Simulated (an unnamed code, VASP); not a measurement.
# SiSe2 in two plane-wave programs, part 2 of 2

One calculation is typed for both programs; each brings its own data sets. How far apart do they land? The cell is taken from a series of runs on this material, whose earlier steps may have relaxed, scaled, displaced or heated it; both programs get it as it stands.

VASP 6.6.1 and the unnamed code.

So far: Set-up; the unnamed code: zone-centre phonons, PBE.

### 3. VASP: zone-centre phonons, PBE

Level of this step: PBE; plane waves and PAW (Si, Se) (VASP).

The same cell, functional, mesh and smearing now go to VASP, with its own data sets.

Lines of VASP's logs that name or quote its potential files are left out.

Input file INCAR:

```
SYSTEM = SiSe2
PREC = Accurate
ENCUT = 500
EDIFF = 1E-08
NELM = 120
ISMEAR = 1
SIGMA = 0.2
LREAL = .FALSE.
ALGO = Normal
GGA = PE
NBANDS = 14
LORBIT = 11
LWAVE = .FALSE.
LCHARG = .FALSE.
ISIF = 2
IBRION = 8
LASPH = .TRUE.
GGA_COMPAT = .FALSE.
NELMDL = -8
KPAR = 2
```

Input file POSCAR:

```
SiSe2
1.0
    3.4359137026      0.0000000000      0.0000000000
   -1.7179568513      3.1243679792      0.0000000000
    0.0000000000      0.0000000000     30.4600000000
Si Se
1 2
Direct
    0.3322016850      0.6644033699      0.3282994091
    0.6672324909      0.3344649817      0.3804230669
    0.6672324909      0.3344649817      0.2761757513
```

Input file KPOINTS:

```
Automatic mesh
0
Gamma
15 15 1
0 0 0
```

The projector-augmented-wave data sets are Si and Se (PBE family, release 64).

On the command line:

```bash
> mpirun -np 2 vasp_std
```

Numbers of over 12 decimals in the logs are rounded to 6 here.

Log:

```text
[banner, memory and clock lines left out]
running    2 mpi-ranks, on    1 nodes
 distrk:  each k-point on    1 cores,    2 groups
 distr:  one band on    1 cores,    1 groups

 POSCAR found type information on POSCAR SiSe
 POSCAR found :  2 types and       3 ions
 LDA part: xc-table for (Slater+PW92), standard interpolation
 POSCAR, INCAR and KPOINTS ok, starting setup
 FFT: planning ... GRIDC
 FFT: planning ... GRID_SOFT
 FFT: planning ... GRID
 WAVECAR not read
 entering main loop
       N       E                     dE             d eps       ncg     rms          rms(c)
DAV:   1     0.117557795145E+03    0.11756E+03   -0.44219E+03  1792   0.743E+02
DAV:   2     0.189688888260E+01   -0.11566E+03   -0.10881E+03  3142   0.129E+02
DAV:   3    -0.119324117524E+02   -0.13829E+02   -0.13549E+02  2422   0.587E+01
DAV:   4    -0.123040075975E+02   -0.37160E+00   -0.36923E+00  2320   0.116E+01
DAV:   5    -0.123114938872E+02   -0.74863E-02   -0.74816E-02  2404   0.166E+00
DAV:   6    -0.123117418262E+02   -0.24794E-03   -0.24793E-03  2436   0.318E-01
DAV:   7    -0.123117506174E+02   -0.87911E-05   -0.87908E-05  2490   0.569E-02
DAV:   8    -0.123117510108E+02   -0.39346E-06   -0.39338E-06  2632   0.115E-02    0.519E+00
DAV:   9    -0.121666344134E+02    0.14512E+00   -0.15762E-01  2110   0.226E+00    0.309E+00
DAV:  10    -0.121411274433E+02    0.25507E-01   -0.11828E-01  2314   0.194E+00    0.417E-01
DAV:  11    -0.121410212237E+02    0.10622E-03   -0.88113E-03  2242   0.577E-01    0.296E-01
DAV:  12    -0.121410612074E+02   -0.39984E-04   -0.81890E-04  2518   0.185E-01    0.105E-01
DAV:  13    -0.121411158094E+02   -0.54602E-04   -0.16095E-04  2360   0.790E-02    0.342E-02
DAV:  14    -0.121411567384E+02   -0.40929E-04   -0.50561E-05  2206   0.432E-02    0.146E-02
[...]
DAV:  21    -0.121412720226E+02   -0.14183E-05   -0.11968E-08  2174   0.364E-04    0.299E-04
DAV:  22    -0.121412737379E+02   -0.17153E-05   -0.21156E-08  2162   0.460E-04    0.146E-04
DAV:  23    -0.121412740397E+02   -0.30187E-06   -0.63674E-09  2014   0.226E-04    0.134E-04
DAV:  24    -0.121412743387E+02   -0.29895E-06   -0.12816E-10  1766   0.137E-04    0.600E-05
DAV:  25    -0.121412744938E+02   -0.15510E-06    0.46811E-10  1706   0.879E-05    0.555E-05
DAV:  26    -0.121412745977E+02   -0.10393E-06    0.52479E-10  1712   0.640E-05    0.147E-05
DAV:  27    -0.121412746203E+02   -0.22602E-07    0.10640E-09  1724   0.335E-05    0.459E-06
DAV:  28    -0.121412746254E+02   -0.50680E-08    0.11939E-09  1520   0.172E-05
   1 F= -.12141275E+02 E0= -.12141787E+02  d E =0.153623E-02
 Linear response reoptimize wavefunctions to high precision
DAV:   1    -0.121412746275E+02   -0.21050E-08    0.12093E-09  1574   0.105E-05
DAV:   2    -0.121412746275E+02    0.72760E-11    0.12135E-09  1664   0.488E-06
DAV:   3    -0.121412746275E+02   -0.36380E-11    0.12175E-09  1562   0.211E-06
 Linear response DOF=           6
 Linear response progress:
  Degree of freedom:   1/  6
       N       E                     dE             d eps       ncg     rms          rms(c)
RMM:   1    -0.159715015184E-01   -0.15972E-01    0.62032E-03  7464   0.796E-01
RMM:   2    -0.143402338497E-01    0.16313E-02   -0.10596E-03  5098   0.195E-01    0.679E-02
RMM:   3    -0.142968408499E-01    0.43393E-04   -0.37635E-05  5133   0.377E-02    0.400E-02
RMM:   4    -0.142597470214E-01    0.37094E-04   -0.18079E-05  5081   0.294E-02    0.423E-03
RMM:   5    -0.142436770371E-01    0.16070E-04   -0.72161E-07  5439   0.544E-03    0.175E-03
RMM:   6    -0.142349007341E-01    0.87763E-05   -0.16081E-07  5539   0.212E-03    0.521E-04
RMM:   7    -0.142355389955E-01   -0.63826E-06   -0.14918E-08  5470   0.719E-04    0.115E-04
RMM:   8    -0.142354817387E-01    0.57257E-07    0.33938E-09  5724   0.150E-04    0.320E-05
RMM:   9    -0.142356054279E-01   -0.12369E-06    0.58977E-09  5584   0.631E-05    0.590E-06
RMM:  10    -0.142355864409E-01    0.18987E-07    0.41963E-09  5771   0.130E-05    0.362E-06
RMM:  11    -0.142355836008E-01    0.28401E-08   -0.37562E-10  5573   0.775E-06    0.722E-07
 first order change of Fermi-energy   0.91403E-04
 force on displaced ion       1 direction 1 :  -3.506  -0.000   0.000
 Linear response progress:
  Degree of freedom:   2/  6
       N       E                     dE             d eps       ncg     rms          rms(c)
RMM:   1    -0.164801126788E-01   -0.16480E-01    0.35654E-03  4221   0.793E-01
RMM:   2    -0.146610503003E-01    0.18191E-02   -0.10834E-03  2934   0.196E-01    0.676E-02
RMM:   3    -0.146192632570E-01    0.41787E-04   -0.39204E-05  2875   0.385E-02    0.400E-02
RMM:   4    -0.145814120126E-01    0.37851E-04   -0.18730E-05  2957   0.299E-02    0.439E-03
RMM:   5    -0.145632970148E-01    0.18115E-04   -0.80398E-07  3128   0.547E-03    0.177E-03
RMM:   6    -0.145536056778E-01    0.96913E-05   -0.17442E-07  3127   0.216E-03    0.545E-04
RMM:   7    -0.145538624142E-01   -0.25674E-06   -0.18286E-08  3131   0.724E-04    0.164E-04
RMM:   8    -0.145540158776E-01   -0.15346E-06   -0.29483E-09  3207   0.199E-04    0.410E-05
RMM:   9    -0.145541481676E-01   -0.13229E-06   -0.10393E-09  3178   0.938E-05    0.166E-05
RMM:  10    -0.145541402406E-01    0.79270E-08   -0.37624E-10  3254   0.320E-05    0.105E-05
 first order change of Fermi-energy  -0.40925E-01
 force on displaced ion       1 direction 2 :   0.000  -2.256   0.000
 Linear response progress:
  Degree of freedom:   3/  6
       N       E                     dE             d eps       ncg     rms          rms(c)
RMM:   1    -0.334229966578E-01   -0.33423E-01    0.64481E-02  4630   0.101E+00
RMM:   2    -0.315981384500E-01    0.18249E-02   -0.21511E-03  2950   0.302E-01    0.115E-01
RMM:   3    -0.311138531888E-01    0.48429E-03   -0.49199E-04  3226   0.846E-02    0.785E-02
RMM:   4    -0.309072213681E-01    0.20663E-03   -0.85305E-05  3010   0.481E-02    0.429E-02
RMM:   5    -0.307913702975E-01    0.11585E-03   -0.40809E-05  3152   0.423E-02    0.920E-03
RMM:   6    -0.308123340066E-01   -0.20964E-04    0.46206E-07  3156   0.889E-03    0.406E-03
RMM:   7    -0.308305849429E-01   -0.18251E-04   -0.25914E-06  3143   0.414E-03    0.608E-04
RMM:   8    -0.308305456429E-01    0.39300E-07   -0.45174E-07  3243   0.113E-03    0.315E-04
RMM:   9    -0.308301859102E-01    0.35973E-06   -0.80031E-08  3256   0.727E-04    0.108E-04
RMM:  10    -0.308304822367E-01   -0.29633E-06   -0.65187E-08  3248   0.346E-04    0.691E-05
RMM:  11    -0.308304217484E-01    0.60488E-07   -0.37734E-08  3392   0.372E-04    0.492E-05
RMM:  12    -0.308303195421E-01    0.10221E-06   -0.14903E-08  3406   0.126E-04    0.142E-05
RMM:  13    -0.308303756373E-01   -0.56095E-07    0.34252E-09  3425   0.682E-05    0.183E-05
RMM:  14    -0.308303470655E-01    0.28572E-07    0.22807E-08  3383   0.301E-05    0.807E-06
RMM:  15    -0.308303549204E-01   -0.78548E-08   -0.10455E-09  3393   0.213E-05    0.237E-06
 first order change of Fermi-energy  -0.13236E-04
 force on displaced ion       1 direction 3 :  -0.000   0.000 -10.710
 Linear response progress:
  Degree of freedom:   4/  6
       N       E                     dE             d eps       ncg     rms          rms(c)
RMM:   1    -0.737269014145E-01   -0.73727E-01    0.52423E-02  7407   0.157E+00
RMM:   2    -0.739415676160E-01   -0.21467E-03   -0.24227E-03  5040   0.292E-01    0.100E-01
RMM:   3    -0.741994804286E-01   -0.25791E-03   -0.12342E-04  5178   0.631E-02    0.552E-02
RMM:   4    -0.746352103854E-01   -0.43573E-03   -0.67899E-05  5201   0.460E-02    0.725E-03
RMM:   5    -0.746174242800E-01    0.17786E-04   -0.29874E-06  5504   0.982E-03    0.239E-03
RMM:   6    -0.746186414335E-01   -0.12172E-05   -0.87265E-08  5707   0.195E-03    0.111E-03
RMM:   7    -0.746266850640E-01   -0.80436E-05   -0.26591E-08  5372   0.967E-04    0.234E-04
RMM:   8    -0.746282499530E-01   -0.15649E-05    0.13465E-08  5783   0.281E-04    0.814E-05
RMM:   9    -0.746285909857E-01   -0.34103E-06    0.33181E-08  5688   0.998E-05    0.331E-05
RMM:  10    -0.746285213981E-01    0.69588E-07    0.18399E-08  5630   0.653E-05    0.853E-06
RMM:  11    -0.746286251095E-01   -0.10371E-06    0.21455E-08  5986   0.147E-05    0.403E-06
RMM:  12    -0.746286344577E-01   -0.93481E-08    0.71092E-09  5425   0.742E-06    0.577E-07
 first order change of Fermi-energy  -0.14233E-03
 force on displaced ion       2 direction 1 :   0.998  -0.000   0.001
 Linear response progress:
  Degree of freedom:   5/  6
       N       E                     dE             d eps       ncg     rms          rms(c)
RMM:   1    -0.751773833621E-01   -0.75177E-01    0.54191E-02  4187   0.158E+00
RMM:   2    -0.754391086697E-01   -0.26173E-03   -0.25088E-03  2867   0.295E-01    0.103E-01
RMM:   3    -0.756864176416E-01   -0.24731E-03   -0.14045E-04  3017   0.656E-02    0.564E-02
RMM:   4    -0.760965815264E-01   -0.41016E-03   -0.72245E-05  3016   0.461E-02    0.104E-02
RMM:   5    -0.761175012262E-01   -0.20920E-04   -0.40143E-06  3199   0.987E-03    0.533E-03
RMM:   6    -0.761060254278E-01    0.11476E-04   -0.84693E-07  3050   0.523E-03    0.130E-03
RMM:   7    -0.761150699524E-01   -0.90445E-05    0.10701E-08  3252   0.129E-03    0.393E-04
RMM:   8    -0.761189165515E-01   -0.38466E-05   -0.74346E-09  3039   0.508E-04    0.904E-05
RMM:   9    -0.761193685987E-01   -0.45205E-06   -0.36984E-10  3257   0.187E-04    0.383E-05
RMM:  10    -0.761193243679E-01    0.44231E-07    0.17729E-09  3296   0.768E-05    0.127E-05
RMM:  11    -0.761194749692E-01   -0.15060E-06   -0.17345E-08  3290   0.379E-05    0.863E-06
RMM:  12    -0.761194721192E-01    0.28500E-08   -0.50241E-09  3434   0.535E-05    0.595E-06
 first order change of Fermi-energy   0.21760E-01
 force on displaced ion       2 direction 2 :  -0.000   1.698   0.274
 Linear response progress:
  Degree of freedom:   6/  6
       N       E                     dE             d eps       ncg     rms          rms(c)
RMM:   1    -0.123207973770E+00   -0.12321E+00    0.60348E-02  4004   0.158E+00
RMM:   2    -0.121121498701E+00    0.20865E-02   -0.31657E-03  2931   0.329E-01    0.108E-01
RMM:   3    -0.120887506072E+00    0.23399E-03   -0.24092E-04  3202   0.786E-02    0.586E-02
RMM:   4    -0.120810359636E+00    0.77146E-04   -0.75755E-05  3056   0.394E-02    0.341E-02
RMM:   5    -0.120803734846E+00    0.66248E-05   -0.24242E-05  3226   0.258E-02    0.750E-03
RMM:   6    -0.120826244791E+00   -0.22510E-04   -0.85466E-07  3210   0.503E-03    0.231E-03
RMM:   7    -0.120834188610E+00   -0.79438E-05   -0.28056E-07  3216   0.237E-03    0.751E-04
RMM:   8    -0.120834799723E+00   -0.61111E-06   -0.80012E-08  3197   0.101E-03    0.403E-04
RMM:   9    -0.120838675006E+00   -0.38753E-05   -0.15977E-07  3264   0.120E-03    0.225E-04
RMM:  10    -0.120842566577E+00   -0.38916E-05   -0.12951E-07  3330   0.877E-04    0.998E-05
RMM:  11    -0.120843183767E+00   -0.61719E-06   -0.14953E-08  3398   0.421E-04    0.599E-05
RMM:  12    -0.120843242274E+00   -0.58507E-07    0.46427E-08  3486   0.326E-04    0.296E-05
RMM:  13    -0.120843384646E+00   -0.14237E-06    0.12158E-07  3478   0.146E-04    0.150E-05
RMM:  14    -0.120843462714E+00   -0.78068E-07    0.84040E-08  3513   0.101E-04    0.879E-06
RMM:  15    -0.120843473083E+00   -0.10369E-07    0.52736E-08  3502   0.619E-05    0.449E-06
RMM:  16    -0.120843502874E+00   -0.29792E-07    0.42897E-08  3463   0.293E-05    0.361E-06
RMM:  17    -0.120843513733E+00   -0.10858E-07    0.10536E-08  3309   0.187E-05    0.152E-06
RMM:  18    -0.120843523310E+00   -0.95770E-08    0.11827E-08  3048   0.964E-06    0.839E-07
 first order change of Fermi-energy   0.50787E+00
 force on displaced ion       2 direction 3 :   0.000   0.269 -10.094
 Linear response finished
```

Parts of OUTCAR (step 3):

```text
ion  position               nearest neighbor table
   1  0.332  0.664  0.328-   3 2.56   3 2.56   2 2.56   2 2.56   3 2.63   2 2.63
   2  0.667  0.334  0.380-   1 2.56   1 2.56   1 2.63
   3  0.667  0.334  0.276-   1 2.56   1 2.56   1 2.63

  LATTYP: Found a base centered orthorhombic cell.
 ALAT       =     3.4359137026
 B/A-ratio  =     1.8186533479
 C/A-ratio  =     8.8651819098

 Subroutine GETGRP returns: Found  4 space group operations
 (whereof  2 operations were pure point group operations)

The static configuration has the point symmetry C_1h.
 The point group associated with its full space group is C_2v.

 Found     64 irreducible k-points:

   k-points           NKPTS =     64   k-points in BZ     NKDIM =     64   number of bands    NBANDS=     14

   dimension x,y,z NGX =    28 NGY =   28 NGZ =  224
   dimension x,y,z NGXF=    56 NGYF=   56 NGZF=  448

   ENCUT  =  500.0 eV  36.75 Ry    6.06 a.u.   6.26  6.50 55.54*2*pi/ulx,y,z

   NELECT =      16.0000    total number of electrons

 k-points in reciprocal lattice and weights: Automatic mesh
   0.00000000  0.00000000  0.00000000       0.004
   0.06666667  0.00000000  0.00000000       0.018
   0.13333333 -0.00000000  0.00000000       0.018
   0.20000000 -0.00000000  0.00000000       0.018
   0.26666667 -0.00000000  0.00000000       0.018
   0.33333333 -0.00000000  0.00000000       0.018
   0.40000000 -0.00000000  0.00000000       0.018
   0.46666667 -0.00000000  0.00000000       0.018
   0.00000000  0.06666667  0.00000000       0.009
[...]
0.00000000  0.46666667  0.00000000       0.009
   0.06666667  0.46666667  0.00000000       0.009

 average (electrostatic) potential at core
       1 -94.1216       2 -61.6416       3 -61.6416

  Total       -0.7627269     -2.4951226      0.0540621      0.0000000      0.0000000      0.0000000
  in kB       -3.7371913    -12.2255428      0.2648923      0.0000000      0.0000000      0.0000000
  external PRESSURE =      -5.2326139 kB  Pullay stress =       0.0000000 kB

  energy-cutoff  :      500.00
  volume of cell :      326.99
      direct lattice vectors                 reciprocal lattice vectors
     3.435913703  0.000000000  0.000000000     0.291043398  0.160032366  0.000000000
    -1.717956851  3.124367979  0.000000000     0.000000000  0.320064732  0.000000000
     0.000000000  0.000000000 30.460000000     0.000000000  0.000000000  0.032829941

 POSITION                                       TOTAL-FORCE (eV/Angst)
 -----------------------------------------------------------------------------------
      0.00000      2.07584     10.00000         0.000000      0.002096      0.000000
      1.71796      1.04499     11.58769        -0.000000     -0.001048      0.018467
      1.71796      1.04499      8.41231        -0.000000     -0.001048     -0.018467
 -----------------------------------------------------------------------------------
    total drift:                               -0.000000     -0.000133     -0.000003

 Eigenvectors and eigenvalues of the dynamical matrix
 ----------------------------------------------------

   1 f  =   10.477728 THz    65.833508 2PiTHz  349.499392 cm-1    43.332382 meV
             X         Y         Z           dx          dy          dz
      0.000000  2.075841 10.000000     0.000000    0.000000    0.921404
      1.717957  1.044992 11.587687    -0.000000    0.006704   -0.274704
      1.717957  1.044992  8.412313    -0.000000   -0.006704   -0.274704

   2 f  =    6.807560 THz    42.773160 2PiTHz  227.075754 cm-1    28.153793 meV
             X         Y         Z           dx          dy          dz
      0.000000  2.075841 10.000000     0.000000   -0.123037   -0.000000
      1.717957  1.044992 11.587687    -0.000000    0.036848   -0.700766
      1.717957  1.044992  8.412313    -0.000000    0.036848    0.700766

   3 f  =    5.994895 THz    37.667038 2PiTHz  199.968180 cm-1    24.792883 meV
             X         Y         Z           dx          dy          dz
      0.000000  2.075841 10.000000     0.921372   -0.000000   -0.000000
      1.717957  1.044992 11.587687    -0.274840    0.000000    0.000000
      1.717957  1.044992  8.412313    -0.274840    0.000000   -0.000000

   4 f  =    4.764952 THz    29.939078 2PiTHz  158.941701 cm-1    19.706250 meV
             X         Y         Z           dx          dy          dz
      0.000000  2.075841 10.000000    -0.000000   -0.913122   -0.000000
      1.717957  1.044992 11.587687    -0.000000    0.272355    0.094482
      1.717957  1.044992  8.412313    -0.000000    0.272355   -0.094482

   5 f/i=    0.000701 THz     0.004404 2PiTHz    0.023382 cm-1     0.002899 meV
             X         Y         Z           dx          dy          dz
      0.000000  2.075841 10.000000     0.388683   -0.000000    0.000000
      1.717957  1.044992 11.587687     0.651508   -0.000000    0.000000
      1.717957  1.044992  8.412313     0.651508   -0.000000    0.000000

   6 f/i=    0.000706 THz     0.004437 2PiTHz    0.023558 cm-1     0.002921 meV
             X         Y         Z           dx          dy          dz
      0.000000  2.075841 10.000000    -0.000000   -0.000000    0.388507
      1.717957  1.044992 11.587687    -0.000000    0.000056    0.651561
      1.717957  1.044992  8.412313    -0.000000   -0.000056    0.651561

   7 f/i=    0.001459 THz     0.009168 2PiTHz    0.048672 cm-1     0.006035 meV
             X         Y         Z           dx          dy          dz
      0.000000  2.075841 10.000000    -0.000000   -0.388677   -0.000000
      1.717957  1.044992 11.587687    -0.000000   -0.651510   -0.000137
      1.717957  1.044992  8.412313    -0.000000   -0.651510    0.000137

   8 f/i=    3.406998 THz    21.406797 2PiTHz  113.645204 cm-1    14.090203 meV
             X         Y         Z           dx          dy          dz
      0.000000  2.075841 10.000000    -0.000000   -0.000000   -0.000000
      1.717957  1.044992 11.587687    -0.707107    0.000000   -0.000000
      1.717957  1.044992  8.412313     0.707107    0.000000   -0.000000

   9 f/i=    3.743845 THz    23.523270 2PiTHz  124.881215 cm-1    15.483290 meV
             X         Y         Z           dx          dy          dz
      0.000000  2.075841 10.000000     0.000000    0.000000   -0.008767
      1.717957  1.044992 11.587687     0.000000    0.707075    0.002553
      1.717957  1.044992  8.412313     0.000000   -0.707075    0.002553

 ELASTIC MODULI CONTR FROM IONIC RELAXATION (kBar)
 Direction    XX          YY          ZZ          XY          YZ          ZX
 --------------------------------------------------------------------------------
 XX          -0.9209     -2.0189    -13.8872     -0.0000      0.0000     -0.0000
 YY          -2.0189     -7.9549     -6.9167     -0.0000      0.0000     -0.0000
 ZZ         -13.8872     -6.9167   -366.2915     -0.0000     -0.0000      0.0000
 XY          -0.0000     -0.0000     -0.0000     -0.8130      0.0000      0.0000
 YZ           0.0000      0.0000     -0.0000      0.0000     -0.0574     -0.0000
 ZX          -0.0000     -0.0000      0.0000      0.0000     -0.0000     -0.0000
 --------------------------------------------------------------------------------
```

Energies printed during the response cycles are not total energies of the cell.

### 4. Side by side

Known differences besides the potentials themselves: the unnamed code cuts the interaction across the vacuum, VASP repeats the sheet without a dipole correction; the data sets hold 36 valence electrons in the unnamed code (on its PAW soft_1 files) and 16 in VASP; the cutoff is 420 eV in the unnamed code and 500 eV in VASP. Total energies have different zeros and are not compared.

Compared:

```
                                              quantity  unnamed   VASP  difference
optical mode 1 (imaginary, printed as negative) (cm⁻¹)  -124.9  -124.9         0.0
optical mode 2 (imaginary, printed as negative) (cm⁻¹)  -113.7  -113.6         0.0
                                 optical mode 3 (cm⁻¹)   157.8   158.9     -0.72 %
                                 optical mode 4 (cm⁻¹)   199.0   200.0     -0.47 %
                                 optical mode 5 (cm⁻¹)   226.4   227.1     -0.28 %
                                 optical mode 6 (cm⁻¹)   349.7   349.5     +0.07 %
```

Modes are paired by rising frequency, not by their patterns, so a pair may set unlike modes beside each other; they are those without the splitting of longitudinal modes. Where the cell holds vacuum, a pressure given here is an average over it and none of the material.

### 5. What came out

```
r.m.s. difference of the optical zone-centre modes, each program's sorted by frequency (zone-centre phonons, PBE) : 0.67 cm⁻¹
difference in optical mode 3 (zone-centre phonons, PBE)                                                           : -0.7 %
```

In words: The r.m.s. difference of the optical zone-centre modes, each program's sorted by frequency is 0.67 cm⁻¹ (zone-centre phonons, PBE). The data sets hold unlike numbers of valence electrons (36 in the unnamed code and 16 in VASP), so part of the differences may come from the potentials. Among the rows given in per cent, the largest difference of the zone-centre phonons, PBE pair is in optical mode 3, -0.7 %. How closely two codes agree says nothing of how well the functional describes the real material.

[Lines on the potential files, build, host, timing and source positions are cut from VASP's logs without a mark.]

[Logs are printed without paths, hosts, clocks, repeated set-up lines and the standing remarks that a program may print on its own settings, such as how far it seeks lower states.]

[Hosts, paths, dates, database ids (printed as entryN), source tags and the programs' standing remarks are cut or masked in the printed files.]

[VASP runs that did not converge can be left out without a line of their own.]
